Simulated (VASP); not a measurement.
Data:

```
CaF2
1.0
    0.00000     2.75807     2.75807
    2.75807     0.00000     2.75807
    2.75807     2.75807     0.00000
Ca F
1 2
Direct
  0.00000   0.00000   0.00000
  0.24547   0.25453   0.25453
  0.75000   0.75000   0.75000
```

Level of theory: PBE GGA, VASP's PBE PAW potentials (set 64) (plane waves; VASP). Run with 600 eV cut-off, 6×6×6 Γ-centred mesh, Gaussian smearing of 0.050 eV, potentials Ca_sv F.

### Question
Which forces act on the atoms, in eV/Å?

### Answer

```json
[
 {"atom": "Ca1", "Fx": "0.049", "Fy": "0.000", "Fz": "0.000"},
 {"atom": "F2", "Fx": "-0.107", "Fy": "0.000", "Fz": "0.000"},
 {"atom": "F3", "Fx": "0.058", "Fy": "0.000", "Fz": "0.000"}
]
```

### Question
Give the stress tensor in GPa (positive for a compressed cell).

### Answer

```
-0.10   0.00   0.00
 0.00  -0.11  -0.20
 0.00  -0.20  -0.11
```
The pressure is its mean diagonal, -0.11 GPa.

The compound is CaF2 in the fluorite structure. This cell was strained or had an atom moved on purpose.
